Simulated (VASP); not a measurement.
Method: PBE GGA, VASP's PBE PAW potentials (set 64) (plane waves; VASP).

VASP ran on this input.

POSCAR:
```
LiCl
1.0
  0.0000000000   2.5700000000   2.5700000000
  2.5700000000   0.0000000000   2.5700000000
  2.5700000000   2.5700000000   0.0000000000
Li Cl
1 1
direct
  0.0000000000   0.0000000000   0.0000000000
  0.5000000000   0.5000000000   0.5000000000
```

### INCAR
```
! general
SYSTEM = LiCl
PREC   = Accurate
ENCUT  = 520
LREAL  = .False.
LASPH  = .True.
NELECT = 10.1

! electronic loop
EDIFF  = 1E-6
NELM   = 100
ALGO   = Normal

! smearing
ISMEAR = 0
SIGMA  = 0.05

! functional
GGA    = PE

! ions
ISIF   = 2

! output
LWAVE  = .False.
LCHARG = .False.
```

File KPOINTS:
```
Automatic mesh
0
Gamma
8 8 8
0 0 0
```

POTCAR, in this order: Li_sv Cl (PBE.64 set). Program: vasp_std.

The run wrote:

### OSZICAR
```
       N       E                     dE             d eps       ncg     rms          rms(c)
DAV:   1     0.468419468278E+02    0.46842E+02   -0.43019E+03   522   0.102E+03
DAV:   2    -0.455819731497E+01   -0.51400E+02   -0.50415E+02   720   0.165E+02
DAV:   3    -0.669058803053E+01   -0.21324E+01   -0.21270E+01   631   0.402E+01
DAV:   4    -0.675143773795E+01   -0.60850E-01   -0.60714E-01   825   0.635E+00
DAV:   5    -0.675192266179E+01   -0.48492E-03   -0.48490E-03   675   0.561E-01    0.502E+00
DAV:   6    -0.665366716948E+01    0.98255E-01   -0.23344E-01   563   0.265E+00    0.300E+00
DAV:   7    -0.665347752693E+01    0.18964E-03   -0.50895E-02   755   0.146E+00    0.120E+00
DAV:   8    -0.665608369005E+01   -0.26062E-02   -0.65697E-03   657   0.682E-01    0.118E-01
DAV:   9    -0.665609237762E+01   -0.86876E-05   -0.16295E-04   640   0.121E-01    0.469E-02
DAV:  10    -0.665613349899E+01   -0.41121E-04   -0.71452E-05   554   0.813E-02    0.391E-02
DAV:  11    -0.665614161122E+01   -0.81122E-05   -0.51014E-06   741   0.270E-02    0.106E-02
DAV:  12    -0.665614292330E+01   -0.13121E-05   -0.70393E-07   505   0.831E-03    0.401E-03
DAV:  13    -0.665614167635E+01    0.12469E-05   -0.15611E-07   268   0.413E-03    0.909E-04
DAV:  14    -0.665614164254E+01    0.33813E-07   -0.33120E-08   261   0.184E-03
   1 F= -.66561416E+01 E0= -.66560114E+01  d E =-.260409E-03
```

File OUTCAR:
```
------------------------ aborting loop because EDIFF is reached ----------------------------------------
  FORCE on cell =-STRESS in cart. coord.  units (eV):
  Direction    XX          YY          ZZ          XY          YZ          ZX
  --------------------------------------------------------------------------------------
  Total        1.1435380      1.1435380      1.1435380      0.0000000      0.0000000      0.0000000
  in kB       53.9674398     53.9674398     53.9674398      0.0000000      0.0000000      0.0000000
  external PRESSURE =      53.9674398 kB  Pullay stress =       0.0000000 kB
  volume of cell :       33.95
      direct lattice vectors                 reciprocal lattice vectors
     0.000000000  2.570000000  2.570000000    -0.194552529  0.194552529  0.194552529
     2.570000000  0.000000000  2.570000000     0.194552529 -0.194552529  0.194552529
     2.570000000  2.570000000  0.000000000     0.194552529  0.194552529 -0.194552529
  FREE ENERGIE OF THE ION-ELECTRON SYSTEM (eV)
  ---------------------------------------------------
  free  energy   TOTEN  =        -6.6561416425 eV

  energy  without entropy=       -6.6558812339  energy(sigma->0) =       -6.65601144
```
(Selected blocks of OUTCAR.)

### OUTCAR
```
 val. band max:        7.3980181584   @ k =   0.1250   0.1250   0.0000

 cond. band min:       7.5918926681   @ k =   0.2500   0.0000   0.0000


 Fermi energy:         7.4241546443

 k-point     1 :       0.0000    0.0000    0.0000
  band No.  band energies     occupation
      1     -42.9837      2.00000
      2     -12.8986      2.00000
      3       0.4853      2.00000
      4       0.4853      2.00000
      5       0.4853      2.00000
      6       6.6862      2.00000
      7      12.3633      0.00000
      8      12.3633      0.00000
      9      12.3633      0.00000

 k-point     2 :       0.1250    0.0000    0.0000
  band No.  band energies     occupation
      1     -42.9832      2.00000
      2     -12.8235      2.00000
      3      -0.0432      2.00000
      4       0.4444      2.00000
      5       0.4444      2.00000
      6       7.1518      2.00000
      7      11.5589      0.00000
      8      12.2582      0.00000
      9      12.2582      0.00000

 k-point     3 :       0.2500    0.0000    0.0000
  band No.  band energies     occupation
      1     -42.9823      2.00000
      2     -12.6323      2.00000
      3      -1.0979      2.00000
      4       0.3510      2.00000
      5       0.3510      2.00000
      6       7.5919      0.00000
      7      11.1159      0.00000
      8      11.1160      0.00000
      9      11.3608      0.00000

 k-point     4 :       0.3750    0.0000    0.0000
  band No.  band energies     occupation
      1     -42.9813      2.00000
      2     -12.4246      2.00000
      3      -1.9879      2.00000
      4       0.2644      2.00000
      5       0.2644      2.00000
      6       7.3253      1.99481
      7      10.2323      0.00000
      8      10.2324      0.00000
      9      12.5248      0.00000

 k-point     5 :       0.5000    0.0000    0.0000
  band No.  band energies     occupation
      1     -42.9810      2.00000
      2     -12.3329      2.00000
      3      -2.3290      2.00000
...
```

The cell holds 0.1 electron more than neutral LiCl, with a uniform compensating background. The extra charge partly fills the conduction band (band 6), so the run is metallic. The printed "val. band max" and "cond. band min" both lie in this band, and their difference is not the band gap of LiCl. The energy and pressure include the effect of the added charge and background, and are not those of neutral LiCl.

The compound is LiCl in the rock salt structure. The cell was not relaxed at this level. The run is one of a series of settings (NELECT = 10.1 against the base run), some of them coarse on purpose.
